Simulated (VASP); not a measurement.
Runs of VASP 6.6.1 on Be4H. It takes space group P6/mmm (No. 191, hexagonal). The conventional cell has a = 3.002 Å, b = 3.002 Å, c = 4.554 Å, α = 90.00°, β = 90.00°, γ = 120.00°. Be (site symmetry mmm) has 4 Be at 1.50 Å and 2 H at 1.50 Å as nearest neighbours. Around Be (site symmetry 6/mmm) lie 2 H at 2.28 Å. Around H (site symmetry 6/mmm) lie 6 Be at 1.50 Å. The cell was built by a generator and needn't be a form met in nature.

```csv
task,level,potentials or basis,cell,cutoff (eV),smearing,gap on the mesh (eV),pressure (GPa),relaxed volume (Å³/atom)
atomic charges,LDA,"VASP PAW LDA potentials, release 64 (Be, H)",cell strained at random at fixed volume,500,fermi-dirac 0.05 eV,none,96.6,-
single point,PBE,"VASP PAW PBE potentials, release 64 (Be, H)",as given,520,fermi-dirac 0.05 eV,none,99.5,-
relaxation of cell and atoms,PBE,"VASP PAW PBE potentials, release 64 (Be, H)",relaxed,600,gaussian 0.05 eV,none,0.1,8.56
relaxation of cell and atoms,PBEsol,"VASP PAW PBE potentials, release 64 (Be, H)",relaxed,600,gaussian 0.05 eV,none,0.0,(a)
optical spectrum,vdW-DF,"VASP PAW PBE potentials, release 64 (Be, H_s)",as given,400,gaussian 0.05 eV,none,102.8,-
```

Alike in all rows: no spin polarisation; k mesh 10 × 10 × 6.

**Question.** Estimate the missing entries.

**Answer.** (a) 8.49.

Caveats: the pressure on the cell as given is tens of GPa (some runs); the volume moved by over 15 % at a fixed basis, so the end points are rough (some runs); the PAW data sets were made with another functional, which shifts forces and pressure a little (some runs); spectra need much finer meshes, so this one isn't converged (some runs); independent-particle spectra lack excitons (some runs); the intraband (Drude) part of a metal's response may be missing (some runs).

A gap of «none» marks a metal or a gap under the smearing width.

Run times: 5 timed runs behind this (inputs of 5 atoms) needed 16 s to 2.1 min of wall time each (median 46 s), on one MPI rank of AMD EPYC 9R45 (Zen 5). Of these: PBE single point, 16 s; PBE cell relaxation, 1.9 min; PBEsol cell relaxation, 2.1 min. Launch command: `mpirun -np 1 vasp_std > vasp.out`. This isn't a like-for-like benchmark. The hosts were shared with other jobs, which can slow a run.
